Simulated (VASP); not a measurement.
VASP runs on MnPd (space group P4/mmm) share one base input (LDA (Ceperley-Alder, Perdew-Zunger), plane waves, VASP's LDA PAW potentials (set 64)) and change the settings named in each case.

File KPOINTS:
```
Automatic mesh
0
Gamma
9 9 8
0 0 0
```

### INCAR
```
ALGO = Normal
EDIFF = 1E-6
ENCUT = 300
ISIF = 2
ISMEAR = -1
ISPIN = 2
LASPH = .TRUE.
LCHARG = .FALSE.
LMAXMIX = 4
LORBIT = 11
LREAL = .FALSE.
LWAVE = .FALSE.
NELM = 100
PREC = Accurate
SIGMA = 0.1
SYSTEM = MnPd
```

File POSCAR:
```
MnPd
1.0
  3.0010700000   0.0000000000   0.0000000000
  0.0000000000   3.0010700000   0.0000000000
  0.0000000000   0.0000000000   3.3434800000
Mn Pd
1 1
Direct
  0.0000000000   0.0000000000   0.0000000000
  0.5000000000   0.5000000000   0.5000000000
```

POTCAR, in this order: Mn_pv Pd (LDA.64 set). Program: vasp_std. The INCAR's line for the spin-polarised start is left out here.

```
change                                                                                                                                   E(σ→0) (eV/atom)  pressure (GPa)    −TS (eV)
---------------------------------------------------------------------------------------------------------------------------------------  ----------------  --------------  ----------
base run                                                                                                                                          -8.1099          -12.29     -0.0382
GGA = PS, POTCAR Mn_pv Pd (PBE.64 set)                                                                                                            -7.9074      (withheld)  (withheld)
GGA_COMPAT = .FALSE., ISPIN removed, ISYM = 0, LNONCOLLINEAR = .TRUE., LSORBIT = .TRUE., another spin-polarised start, program vasp_ncl           -8.1354      (withheld)  (withheld)
KPOINTS 3×3×3 Γ-centred mesh                                                                                                                      -8.2377          -13.48     -0.0557
```

Q: Some entries are withheld; supply them.

A: 
- GGA = PS, POTCAR Mn_pv Pd (PBE.64 set), pressure (GPa): -6.37
- GGA = PS, POTCAR Mn_pv Pd (PBE.64 set), −TS (eV): -0.0301
- GGA_COMPAT = .FALSE., ISPIN removed, ISYM = 0, LNONCOLLINEAR = .TRUE., LSORBIT = .TRUE., another spin-polarised start, program vasp_ncl, pressure (GPa): -12.38
- GGA_COMPAT = .FALSE., ISPIN removed, ISYM = 0, LNONCOLLINEAR = .TRUE., LSORBIT = .TRUE., another spin-polarised start, program vasp_ncl, −TS (eV): -0.0383

Energies of different potentials or functionals have different zeros.  The runs are ferromagnetic (about 4.4 μB per cell in the base run), since the cell holds only one Mn atom; MnPd itself is an antiferromagnet, whose order needs a larger cell. At 300 eV the pressure can carry a Pulay error.

Left out are runs that ran out of time, are held back, or changed the cell or the kind of run, fixed moments of cells without a moment, rows past the twelfth, gaps on odd meshes, pressures of charged cells and columns that move by less than the noise.

The structure comes from a computed database's MnPd entry; how it stands against other phases isn't given here. The cell was not relaxed at this level.
